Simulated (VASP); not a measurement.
Given:

```
MoTe2
1.0
    3.56565     0.00000     0.00000
   -1.78283     3.08794     0.00000
    0.00000     0.00000    14.64778
Te Mo
4 2
Direct
  0.34569   0.66776   0.62644
  0.66382   0.33653   0.37308
  0.65820   0.30864   0.12981
  0.33138   0.68870   0.87106
  0.32946   0.67416   0.24937
  0.67145   0.32421   0.75023
```

These are PBE GGA, VASP's PBE PAW potentials (set 64) (plane waves; VASP) values and carry that method's errors. Settings: 300 eV cut-off, 5×5×1 Γ-centred mesh, Fermi-Dirac smearing of 0.050 eV, potentials Te Mo_sv.

At this cut-off the stress carries a Pulay error, which pulls relaxed volumes low.

### Question
Predict the energy per atom (σ→0), pressure, largest force.

### Answer

```json
{
  "energy per atom (σ→0)": "-5.985 eV/atom",
  "pressure": "1.24 GPa",
  "largest_force": "1.197 eV/Å"
}
```

The structure comes from a computed database's Te2Mo entry; how it stands against other phases isn't given here. The cell was not relaxed at this level, atoms are displaced from their ideal sites. The k-mesh is coarse (spacing up to 0.43 per Å, 2π included), so the numbers may not be converged in it.
